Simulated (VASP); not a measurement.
These are LDA (Ceperley-Alder, Perdew-Zunger), VASP's LDA PAW potentials (set 64) (plane waves; VASP) values and carry that method's errors.

A VASP calculation is set up with these files.

**INCAR**
```
! general
SYSTEM  = GaAs
PREC    = Accurate
ENCUT   = 400
LREAL   = .False.   ! projection in real space or not
LASPH   = .True.   ! aspherical one-centre terms

! electronic loop
EDIFF   = 1E-8   ! SCF stop (eV)
NELM    = 100   ! most electronic steps
ALGO    = Normal
LMAXMIX = 4

! smearing
ISMEAR  = 0   ! Gaussian
SIGMA   = 0.05

! ions
IBRION  = 1
NSW     = 30   ! most ionic steps
ISIF    = 2   ! forces and stress, cell fixed
EDIFFG  = -0.001   ! ionic stop

! output
LWAVE   = .False.
LCHARG  = .False.
```

**POSCAR**
```
GaAs
1
    0.0000000000     2.8397039152     2.8397039152
    2.8397039152     0.0000000000     2.8397039152
    2.8397039152     2.8397039152     0.0000000000
Ga As
1 1
Direct
  0.0000000000   0.0000000000   0.0000000000
  0.2500000000   0.2500000000   0.2500000000
```

**KPOINTS**
```
Automatic
0
Gamma
  7 7 7
```

POTCAR, in this order: Ga_d As (LDA.64 set). Program: vasp_std.

Problem. What will the output report for the number of irreducible k-points (NKPTS), largest plane-wave count, number of space-group operations, FFT grid (NGX, NGY, NGZ)?

Solution. 
```yaml
number of irreducible k-points (NKPTS): 20
largest_plane_wave_count: 869
number_of_space_group_operations: 24
FFT grid (NGX, NGY, NGZ): 28 × 28 × 28
```

The compound is GaAs in the zinc blende structure. This cell is one point of a volume scan, at 1.04 of the reference volume. The start is the result of an earlier pass.
